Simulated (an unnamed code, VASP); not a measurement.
# Si26MoC27 (Mo_Si): VASP beside the unnamed code

Wanted: the spread between two codes on one cell, functional and k mesh. Of the first pair: The structure shown is the start of the unnamed-code relaxation below; VASP solves that cell, so the two are compared at the walk's first step.

Main program and level: unnamed code; plane waves, with VASP 6.6.1 beside it; r2SCAN.

### Step 1. The structure

The cell holds 54 atoms: 26 Si, 27 C and 1 Mo. Its edges and angles: a = 9.242 Å, b = 9.242 Å, c = 9.242 Å, α = 60.0°, β = 60.0°, γ = 60.0°. It derives from SiC (SiC (F-43m)). Nearest the centre at fractional (0.333, 0.667, 0.667): Mo54 at 0.05 Å, C43 at 1.84 Å, C44 at 1.89 Å, C35 at 1.89 Å, C41 at 1.93 Å, Si11 at 3.05 Å, Si16 at 3.05 Å, Si23 at 3.06 Å. The cell carries charge +1.

### Step 2. The unnamed code: relaxation, r2SCAN

The unnamed code runs on its PAW soft_1 files.

The two programs are compared at the cell with which this relaxation starts, whose forces are those of its first step.

input.yaml

```yaml
crystal:
  lattice:
    - [0.0, 6.53488873, 6.53488873]
    - [6.53488873, 0.0, 6.53488873]
    - [6.53488873, 6.53488873, 0.0]
  atoms:
    - { symbol: Si, position: [0.0, 0.0, 0.0] }
    - { symbol: C, position: [0.08333333, 0.08333333, 0.08333333] }
    - { symbol: Si, position: [0.0, 0.0, 0.33333333] }
    - { symbol: C, position: [0.08333333, 0.08333333, 0.41666667] }
    - { symbol: Si, position: [0.0, 0.0, 0.66666667] }
    - { symbol: C, position: [0.08333333, 0.08333333, 0.75] }
    - { symbol: Si, position: [0.0, 0.33333333, 0.0] }
    - { symbol: C, position: [0.08333333, 0.41666667, 0.08333333] }
    - { symbol: Si, position: [0.0, 0.33333333, 0.33333333] }
    - { symbol: C, position: [0.08333333, 0.41666667, 0.41666667] }
    - { symbol: Si, position: [0.0, 0.33333333, 0.66666667] }
    - { symbol: C, position: [0.08333333, 0.41666667, 0.75] }
    - { symbol: Si, position: [0.0, 0.66666667, 0.0] }
    - { symbol: C, position: [0.08333333, 0.75, 0.08333333] }
    - { symbol: Si, position: [0.0, 0.66666667, 0.33333333] }
    - { symbol: C, position: [0.08333333, 0.75, 0.41666667] }
    - { symbol: Si, position: [0.0, 0.66666667, 0.66666667] }
    - { symbol: C, position: [0.08333333, 0.75, 0.75] }
    - { symbol: Si, position: [0.33333333, 0.0, 0.0] }
    - { symbol: C, position: [0.41666667, 0.08333333, 0.08333333] }
    - { symbol: Si, position: [0.33333333, 0.0, 0.33333333] }
    - { symbol: C, position: [0.41666667, 0.08333333, 0.41666667] }
    - { symbol: Si, position: [0.33333333, 0.0, 0.66666667] }
    - { symbol: C, position: [0.41666667, 0.08333333, 0.75] }
    - { symbol: Si, position: [0.33333333, 0.33333333, 0.0] }
    - { symbol: C, position: [0.41666667, 0.41666667, 0.08333333] }
    - { symbol: Si, position: [0.33333333, 0.33333333, 0.33333333] }
    - { symbol: C, position: [0.41666667, 0.41666667, 0.41666667] }
    - { symbol: Si, position: [0.33333333, 0.33333333, 0.66666667] }
    - { symbol: C, position: [0.41666667, 0.41666667, 0.75] }
    - { symbol: Si, position: [0.33333333, 0.66666667, 0.0] }
    - { symbol: C, position: [0.41666667, 0.75, 0.08333333] }
    - { symbol: Si, position: [0.33333333, 0.66666667, 0.33333333] }
    - { symbol: C, position: [0.41666667, 0.75, 0.41666667] }
    - { symbol: Mo, position: [0.33333333, 0.66666667, 0.66666667] }
    - { symbol: C, position: [0.41666667, 0.75, 0.75] }
    - { symbol: Si, position: [0.66666667, 0.0, 0.0] }
    - { symbol: C, position: [0.75, 0.08333333, 0.08333333] }
    - { symbol: Si, position: [0.66666667, 0.0, 0.33333333] }
    - { symbol: C, position: [0.75, 0.08333333, 0.41666667] }
    - { symbol: Si, position: [0.66666667, 0.0, 0.66666667] }
    - { symbol: C, position: [0.75, 0.08333333, 0.75] }
    - { symbol: Si, position: [0.66666667, 0.33333333, 0.0] }
    - { symbol: C, position: [0.75, 0.41666667, 0.08333333] }
    - { symbol: Si, position: [0.66666667, 0.33333333, 0.33333333] }
    - { symbol: C, position: [0.75, 0.41666667, 0.41666667] }
    - { symbol: Si, position: [0.66666667, 0.33333333, 0.66666667] }
    - { symbol: C, position: [0.75, 0.41666667, 0.75] }
    - { symbol: Si, position: [0.66666667, 0.66666667, 0.0] }
    - { symbol: C, position: [0.75, 0.75, 0.08333333] }
    - { symbol: Si, position: [0.66666667, 0.66666667, 0.33333333] }
    - { symbol: C, position: [0.75, 0.75, 0.41666667] }
    - { symbol: Si, position: [0.66666667, 0.66666667, 0.66666667] }
    - { symbol: C, position: [0.75, 0.75, 0.75] }
  host:
    repeats: [3, 3, 3]
    atoms:
      - { symbol: Si, position: [0.0, 0.0, 0.0] }
      - { symbol: C, position: [0.25, 0.25, 0.25] }
total_charge: 1
basis:
  ecutwfc: 500
  xc_grid: 2
hamiltonian:
  xc: r2scan
  pseudopotentials: { kind: paw, paw: { folder: soft_1 } }
kpoints:
  mp_grid: { grid: [2, 2, 2], shift: [0.5, 0.5, 0.5] }
magnetization:
  spin_polarized: true
  initial_magnetization: 1
  spin_locking: { lock_magnetization: hard }
scf:
  occupations: { method: fixed }
  max_iter: 100
output:
  forces: true
  charged_corrections:
    epsilon: 7.06
    static_epsilon: 10.43
    defect_position: [0.333333, 0.666667, 0.666667]
relax:
  f_tol: 0.02
  max_steps: 80
  random_displacement: { amplitude: 0.05, seed: 8061 }
checkpoint:
  write: "../qp1_M1.relax.run"
  compress: false
  write_wavefunctions: true
  write_every: 100000
```

The run is started by

```bash
dft run input.yaml --threads 4 --pin off --max-ram 7536MiB --backend cpu --events-out ev --progress --plain --runs-dir out
```

Numbers of over 12 decimals in the logs are rounded to 6 here.

The program printed:

```text
Warning: This run holds its total moment fixed (magnetization.spin_locking.lock_magnetization: hard) and mixes its density by anderson or broyden (scf.mixing.algorithm, typed or taken by auto). Slabs with a fixed moment have converged under broyden above another state at the same moment, at the default mixing steps and at smaller ones, and under scf.lower_state_search: standard, light or off a state that such a mixer [...]
Engine: dft, aarch64-unknown-linux-gnu
Pseudopotentials: kind: paw
Pseudopotential: Si, paw, valence charge 4, recommended cutoff 500 eV (meta_gga), soft_1/Si.paw
Pseudopotential: C, paw, valence charge 4, recommended cutoff 500 eV (meta_gga), soft_1/C.paw
Pseudopotential: Mo, paw, valence charge 14, recommended cutoff 500 eV (meta_gga), soft_1/Mo.paw
Functional definition: r2SCAN
  parameter k0 = 0.174
  parameter k1 = 0.065
  parameter a1 = 4.9479
  exchange = r2scan_x(k0 = k0, k1 = k1, a1 = a1)
  correlation = r2scan_c
Crystal: 54 atoms, lattice volume = 558.142 Å³
Basis set: ecut = 500 eV, 14163 PW (Γ), exchange–correlation on 144×144×144 points (8 copies of the dense FFT grid, shifted against one another)
Bands: 167, of which v1, the nominal top of the filled ones, is band 113 counted from 1 (112 counted from 0)
Symmetry: 1 space group operations
k-points: 4 of 8 (time reversal used)
Non-local potential: Si, projectors of the file, l = 0: 2, l = 1: 2, l = 2: 1
Non-local potential: C, projectors of the file, l = 0: 2, l = 1: 2, l = 2: 1
Non-local potential: Mo, projectors of the file, l = 0: 3, l = 1: 2, l = 2: 2, l = 3: 1
PAW form: soft (Blöchl's): semilocal exchange-correlation on the pseudo side does not see the compensation charge
PAW frozen core: Si, regenerated for the run's functional (the file was generated under x = pbe(κ = 0.804, μ = 0.219515), c = pbe(β = 0.066725))
PAW frozen core: C, regenerated for the run's functional (the file was generated under x = pbe(κ = 0.804, μ = 0.219515), c = pbe(β = 0.066725))
PAW frozen core: Mo, regenerated for the run's functional (the file was generated under x = pbe(κ = 0.804, μ = 0.219515), c = pbe(β = 0.066725))
PAW one-centre angular grid: Si, 302 points (default); XC on 160 Gauss nodes
PAW one-centre angular grid: C, 302 points (default); XC on 219 of its mesh's 2255 points in the sphere
PAW one-centre angular grid: Mo, 590 points (default); XC on 160 Gauss nodes
Initial density: superposition of atomic densities (chi_scale 0.1, normalization cell)
Starting moments: Σ|m| = 1 μB on 54 of 54 sites
Initial wavefunctions: pseudopotential atomic-orbital guess
Functional: x = r2scan, c = r2scan; τ floored in thin density (d = 2e-4 eV/Å³)
SCF iter   1: F=—  HF=-28440.267361 eV  |F-HF|=—  |Δ(HF+E_count)|=         —  Δρ=7.74e-2 (↑7.58e-2 ↓7.74e-2)  dr2=1.67e2  dr2_τ=4.08e0  dr2_m=1.25e-2  M=1.000 μB ∫|m|=1.000 μB  β_m=1.20  ethr=3.10e-3  ⟨swp⟩=5.0  Hψ=4642  notcnv=0  defer=414
preconditioner: auto → Resta (q_TF=auto, 2.345 Å⁻¹)  ε∞=4.0  [insulator: Δε(μ)=0.116 eV  Ē_g=13.480 eV  n_scr=112 (ndim 8)  ℏωp=23.2 eV  f_vac=0.000  ε∞_Penn≈4.0]
spin=Collinear: Resta preconditioning applied to the charge; magnetization (m = ρ↑ − ρ↓) channel mixes plain (no charge-response kernel on spin).
SCF iter   2: F=—  HF=-28407.581470 eV  |F-HF|=—  |Δ(HF+E_count)|=    3.27e1  Δρ=4.33e-2 (↑4.33e-2 ↓4.32e-2)  dr2=4.95e1  dr2_τ=3.68e-1  dr2_m=1.04e-1  M=1.000 μB ∫|m|=1.071 μB  β_m=1.20  ethr=3.10e-3  ⟨swp⟩=3.8  Hψ=2384  notcnv=0  defer=418  κ⁻¹=1.0e0(r=1)
SCF iter   3: F=—  HF=-28398.480385 eV  |F-HF|=—  |Δ(HF+E_count)|=    9.10e0  Δρ=1.93e-2 (↑1.86e-2 ↓1.93e-2)  dr2=7.05e0  dr2_τ=4.35e-2  dr2_m=3.43e-2  M=1.000 μB ∫|m|=1.235 μB  β_m=1.20  ethr=3.10e-3  ⟨swp⟩=3.0  Hψ=2137  notcnv=0  defer=416  κ⁻¹=1.1e-1(r=2)
SCF iter   4: F=—  HF=-28398.781070 eV  |F-HF|=—  |Δ(HF+E_count)|=   3.01e-1  Δρ=1.07e-2 (↑1.07e-2 ↓1.07e-2)  dr2=1.48e0  dr2_τ=8.93e-3  dr2_m=2.21e-3  M=1.000 μB ∫|m|=1.188 μB  β_m=1.20  ethr=3.10e-3  ⟨swp⟩=3.1  Hψ=2259  notcnv=0  defer=413  κ⁻¹=9.4e-3(r=3)
SCF iter   5: F=—  HF=-28399.010041 eV  |F-HF|=—  |Δ(HF+E_count)|=   2.29e-1  Δρ=5.52e-3 (↑5.52e-3 ↓5.48e-3)  dr2=3.97e-1  dr2_τ=2.84e-3  dr2_m=9.07e-4  M=1.000 μB ∫|m|=1.166 μB  β_m=1.20  ethr=6.57e-4  ⟨swp⟩=2.0  Hψ=978  notcnv=0  defer=420  κ⁻¹=1.9e-3(r=4)
[...]
k-point 2 ↑: bands = [... 109 lower, 9.0189, 9.1819, 9.3702, 10.5701, 11.1525, 11.7173, 12.4959, 12.6904, ... 50 higher]
  k-point 3 ↓: bands = [... 109 lower, 9.0206, 9.1896, 9.3807, 11.5236, 11.7677, 12.2174, 12.6122, 12.8128, ... 50 higher]
--- Relaxed structure (7 steps of the walk, 6 accepted, 0 SCFs on fresh bases) ---
  F+E_penalty+E_count = -28401.44536717 eV   max|allowed force component| = 5.293e-3 eV/Å
  atoms:
    - { symbol: Si, position: [-0.000999463, 0.000643397, 4.1395990104663654e-5] }
    - { symbol: C, position: [0.082731, 0.083629, 0.083032] }
    - { symbol: Si, position: [-0.000919923, 0.000507529, 0.332751] }
    - { symbol: C, position: [0.082881, 0.083062, 0.416551] }
    - { symbol: Si, position: [-0.00278466, 0.00430671, 0.665360] }
    - { symbol: C, position: [0.082023, 0.084208, 0.749761] }
    - { symbol: Si, position: [-0.000991167, 0.333282, 2.0435194796608602e-6] }
    - { symbol: C, position: [0.082710, 0.416263, 0.083671] }
    - { symbol: Si, position: [-0.00024634, 0.333049, 0.333421] }
    - { symbol: C, position: [0.082686, 0.416958, 0.416358] }
    - { symbol: Si, position: [-0.00120082, 0.334008, 0.666114] }
    - { symbol: C, position: [0.081962, 0.416984, 0.749766] }
    - { symbol: Si, position: [-0.00319933, 0.665344, 0.00539003] }
    - { symbol: C, position: [0.082789, 0.750370, 0.083586] }
    - { symbol: Si, position: [-0.000292002, 0.666721, 0.333382] }
    - { symbol: C, position: [0.082852, 0.750475, 0.416523] }
    - { symbol: Si, position: [-0.00261694, 0.665974, 0.665365] }
    - { symbol: C, position: [0.069807, 0.753129, 0.756377] }
    - { symbol: Si, position: [0.331987, 0.000697854, -0.000397321] }
    - { symbol: C, position: [0.416499, 0.083245, 0.082536] }
    - { symbol: Si, position: [0.331689, 0.00430153, 0.330894] }
    - { symbol: C, position: [0.416089, 0.084208, 0.415695] }
    - { symbol: Si, position: [0.331103, 0.00617828, 0.664773] }
    - { symbol: C, position: [0.416101, 0.083703, 0.749770] }
    - { symbol: Si, position: [0.331672, 0.331587, 0.00371663] }
    - { symbol: C, position: [0.416222, 0.417238, 0.082453] }
    - { symbol: Si, position: [0.332440, 0.334004, 0.332476] }
    - { symbol: C, position: [0.416093, 0.416984, 0.415635] }
    - { symbol: Si, position: [0.331011, 0.331285, 0.664681] }
    - { symbol: C, position: [0.418843, 0.404252, 0.752509] }
    - { symbol: Si, position: [0.331803, 0.666031, 0.00398501] }
    - { symbol: C, position: [0.416498, 0.750757, 0.082757] }
    - { symbol: Si, position: [0.331692, 0.665975, 0.331055] }
    - { symbol: C, position: [0.422705, 0.753126, 0.403475] }
    - { symbol: Mo, position: [0.333059, 0.667389, 0.666732] }
    - { symbol: C, position: [0.419461, 0.757235, 0.753139] }
    - { symbol: Si, position: [0.666418, 0.000219453, 8.792752796343839e-5] }
    - { symbol: C, position: [0.749347, 0.083663, 0.083021] }
    - { symbol: Si, position: [0.666368, 0.000642276, 0.332674] }
    - { symbol: C, position: [0.749361, 0.083630, 0.416401] }
    - { symbol: Si, position: [0.665932, 0.000701189, 0.665657] }
    - { symbol: C, position: [0.748862, 0.083246, 0.750172] }
    - { symbol: Si, position: [0.666296, 0.333378, -2.8794131990694805e-5] }
    - { symbol: C, position: [0.749357, 0.417030, 0.083028] }
    - { symbol: Si, position: [0.666329, 0.333282, 0.332679] }
    - { symbol: C, position: [0.749999, 0.416263, 0.416381] }
    - { symbol: Si, position: [0.670047, 0.331583, 0.665344] }
    - { symbol: C, position: [0.748779, 0.417238, 0.749894] }
    - { symbol: Si, position: [0.666428, 0.666301, 0.000104823] }
    - { symbol: C, position: [0.749283, 0.750478, 0.082956] }
    - { symbol: Si, position: [0.671714, 0.665347, 0.330474] }
    - { symbol: C, position: [0.749912, 0.750370, 0.416463] }
    - { symbol: Si, position: [0.670304, 0.666032, 0.665476] }
    - { symbol: C, position: [0.749082, 0.750757, 0.750173] }
```

Elapsed: 6.9 min, on 4 threads of Arm Neoverse V2, shared host; peak memory 3.4 GiB.

Reading the cycles: dr2 is the Hartree energy of the density residual (eV), the measure of convergence; HF is the Harris–Foulkes estimate of the energy, which meets the free energy F at convergence.

### Step 3. VASP: single point, r2SCAN, start cell, pair 1

The same cell, functional and mesh now go to VASP, with its own data sets.

Lines of VASP's logs that name or quote its potential files are left out.

INCAR

```
SYSTEM = Si26MoC27
PREC = Accurate
ENCUT = 580
EDIFF = 1E-06
NELM = 200
ISMEAR = 0
SIGMA = 0.01
LREAL = Auto
ALGO = Normal
METAGGA = R2SCAN
LASPH = .TRUE.
NELECT = 225
NBANDS = 152
ISPIN = 2
MAGMOM = 0 0 0 0 -0 -0 0.01 -0 0 0 0 0.01 0 -0 0.01 0 0 0 0 0 0 0 0 0 0.01 0 -0 0 -0 -0 0 -0 -0 0 -0.01 -0 -0 0 0 -0 -0.01 -0 -0.01 -0.01 -0 -0 -0 -0 -0 0 0 -0 -0 0.49
LMAXMIX = 4
LORBIT = 11
LWAVE = .FALSE.
LCHARG = .FALSE.
ISIF = 2
ISYM = 0
NUPDOWN = 1
GGA_COMPAT = .FALSE.
LMIXTAU = .TRUE.
KPAR = 4
```

POSCAR

```
Si26MoC27
1.0
    0.0000000000      6.5348887282      6.5348887282
    6.5348887282      0.0000000000      6.5348887282
    6.5348887282      6.5348887282      0.0000000000
Si C Mo
26 27 1
Direct
    0.9953152990      0.0053035333      0.9976564253
    0.9955413166      0.0055901487      0.3309275934
    0.0021186283      0.0018800626      0.6600562273
    0.9993271500      0.3284433889      0.9997231781
    0.9977161815      0.3305672965      0.3318008294
    0.0063922282      0.3326421597      0.6631261342
    0.0008096542      0.6725644740      0.9960948073
    0.0063346909      0.6663128756      0.3298941405
    0.9995340395      0.6716735636      0.6610089597
    0.3364381693      0.9939971434      0.9993672425
    0.3286425507      0.9971544274      0.3369550105
    0.3340707227      0.9997648009      0.6610389526
    0.3395943056      0.3329957235      0.9961205154
    0.3389828185      0.3345106690      0.3289358227
    0.3294766888      0.3296543506      0.6713672845
    0.3343080641      0.6611509667      0.9993672425
    0.3303483180      0.6710890854      0.3288041449
    0.6639192617      0.0059712570      0.9961365065
    0.6611219685      0.0033552981      0.3370872239
    0.6695379496      0.9994010610      0.6606645009
    0.6649342752      0.3395177167      0.9996952511
    0.6605879885      0.3331034529      0.3355823016
    0.6627086826      0.3349563537      0.6721651558
    0.6616121834      0.6704966499      0.0035766485
    0.6712271903      0.6680601892      0.3333626769
    0.6678876537      0.6651604458      0.6720410527
    0.0886713644      0.0805985414      0.0851285344
    0.0789180232      0.0807074951      0.4182687133
    0.0854457548      0.0857000820      0.7433760087
    0.0880728845      0.4189611505      0.0780734793
    0.0775754601      0.4186687966      0.4212209441
    0.0788171798      0.4159730354      0.7560756893
    0.0826405043      0.7472141766      0.0803690043
    0.0840634819      0.7522300233      0.4201187831
    0.0827447142      0.7551477470      0.7509840954
    0.4211671559      0.0848680862      0.0773391133
    0.4196368315      0.0778796734      0.4208148163
    0.4166177288      0.0784773118      0.7490665417
    0.4143649743      0.4175688544      0.0891051132
    0.4108031692      0.4214928692      0.4175913491
    0.4176118544      0.4106726391      0.7504060442
    0.4185384960      0.7451651746      0.0811221923
    0.4141302343      0.7456341191      0.4222656444
    0.4107631532      0.7544880571      0.7518359844
    0.7444534563      0.0882205534      0.0850183566
    0.7514038424      0.0876626250      0.4105294844
    0.7442318764      0.0856151533      0.7543876728
    0.7435662950      0.4202752509      0.0844843765
    0.7563178511      0.4157195498      0.4152670555
    0.7463916683      0.4139855493      0.7561906110
    0.7507185209      0.7472597014      0.0794212452
    0.7556359726      0.7474771497      0.4123202570
    0.7473681195      0.7458495015      0.7510050598
    0.3268152816      0.6684452761      0.6699482856
```

KPOINTS

```
Points of the shifted mesh
8
Reciprocal
 0.2500000000  0.2500000000  0.2500000000 1
 0.2500000000  0.2500000000  0.7500000000 1
 0.2500000000  0.7500000000  0.2500000000 1
 0.2500000000  0.7500000000  0.7500000000 1
 0.7500000000  0.2500000000  0.2500000000 1
 0.7500000000  0.2500000000  0.7500000000 1
 0.7500000000  0.7500000000  0.2500000000 1
 0.7500000000  0.7500000000  0.7500000000 1
```

PAW data sets: Si, C and Mo_sv (PBE family, release 64).

The run is started by

```bash
mpirun -np 8 vasp_std
```

The program printed:

```text
[banner, memory and clock lines left out]
running    8 mpi-ranks, on    1 nodes
[...]
|                                                                             |
|           W    W    AA    RRRRR   N    N  II  N    N   GGGG   !!!           |
|           W    W   A  A   R    R  NN   N  II  NN   N  G    G  !!!           |
|           W    W  A    A  R    R  N N  N  II  N N  N  G       !!!           |
|           W WW W  AAAAAA  RRRRR   N  N N  II  N  N N  G  GGG   !            |
|           WW  WW  A    A  R   R   N   NN  II  N   NN  G    G                |
|           W    W  A    A  R    R  N    N  II  N    N   GGGG   !!!           |
|                                                                             |
|     For optimal performance we recommend to set                             |
|       NCORE = 2 up to number-of-cores-per-socket                            |
|     NCORE specifies how many cores store one orbital (NPAR=cpu/NCORE).      |
|     This setting can greatly improve the performance of VASP for DFT.       |
[...]
DAV:   5    -0.630304593316E+03   -0.51716E-01   -0.51641E-01  5808   0.166E+00BRMIX: very serious problems
 the old and the new charge density differ
 old charge density:   226.00000 new  225.00000
BRMIX: very serious problems
 the old and the new charge density differ
 old charge density:   226.00000 new  225.00000
BRMIX: very serious problems
 the old and the new charge density differ
 old charge density:   226.00000 new  225.00000
BRMIX: very serious problems
 the old and the new charge density differ
 old charge density:   226.00000 new  225.00000
    0.666E+01
DAV:   6    -0.563591321820E+03    0.66713E+02   -0.18248E+02  5600   0.285E+01    0.278E+01
DAV:   7    -0.540587913914E+03    0.23003E+02   -0.22043E+01  5648   0.156E+01    0.180E+01
DAV:   8    -0.541915870149E+03   -0.13280E+01   -0.61228E+00  5648   0.620E+00    0.907E+00
DAV:   9    -0.542142287920E+03   -0.22642E+00   -0.78197E-01  5568   0.222E+00    0.326E+00
[...]
DAV:  16    -0.542154412006E+03   -0.53633E-05   -0.20503E-05  5496   0.124E-02    0.145E-02
DAV:  17    -0.542154413024E+03   -0.10178E-05   -0.79649E-06  5424   0.691E-03    0.910E-03
DAV:  18    -0.542154412940E+03    0.84248E-07   -0.40689E-06  4648   0.631E-03
   1 F= -.54215441E+03 E0= -.54215441E+03  d E =-.733804E-11  mag=     1.0000
```

Parts of OUTCAR (step 3):

```text
  FREE ENERGIE OF THE ION-ELECTRON SYSTEM (eV)
  ---------------------------------------------------
  free  energy   TOTEN  =      -542.1544129395 eV

  energy  without entropy=     -542.1544129395  energy(sigma->0) =     -542.15441294

 magnetization (x)
# of ion       s       p       d       tot
------------------------------------------
    1        0.000   0.000   0.000   0.000
    2        0.000   0.000   0.000   0.000
    3        0.004   0.005   0.000   0.009
    4        0.000   0.000   0.000   0.000
    5        0.000  -0.000   0.000   0.000
    6        0.000  -0.000   0.000  -0.000
    7        0.007   0.012   0.000   0.019
    8        0.000   0.000   0.000   0.000
    9        0.003   0.004   0.000   0.006
   10        0.000   0.000   0.000   0.001
   11        0.003   0.003   0.000   0.006
   12        0.006   0.011   0.000   0.018
   13        0.003   0.002   0.000   0.005
[...]
--------------------------------------------------
tot          0.066   0.045   0.715   0.826
```

The run ends at a pressure of 0.49 GPa, with forces up to 4.3 eV/Å.

[end of part 1 of 2]

[Lines on the potential files, build, host, timing and source positions are cut from VASP's logs without a mark.]

[Logs are printed without paths, hosts, clocks, repeated set-up lines and the standing remarks that a program may print on its own settings, such as how far it seeks lower states.]

[Hosts, paths, dates, database ids (printed as entryN), source tags and the programs' standing remarks are cut or masked in the printed files.]

[VASP runs that did not converge can be left out without a line of their own.]
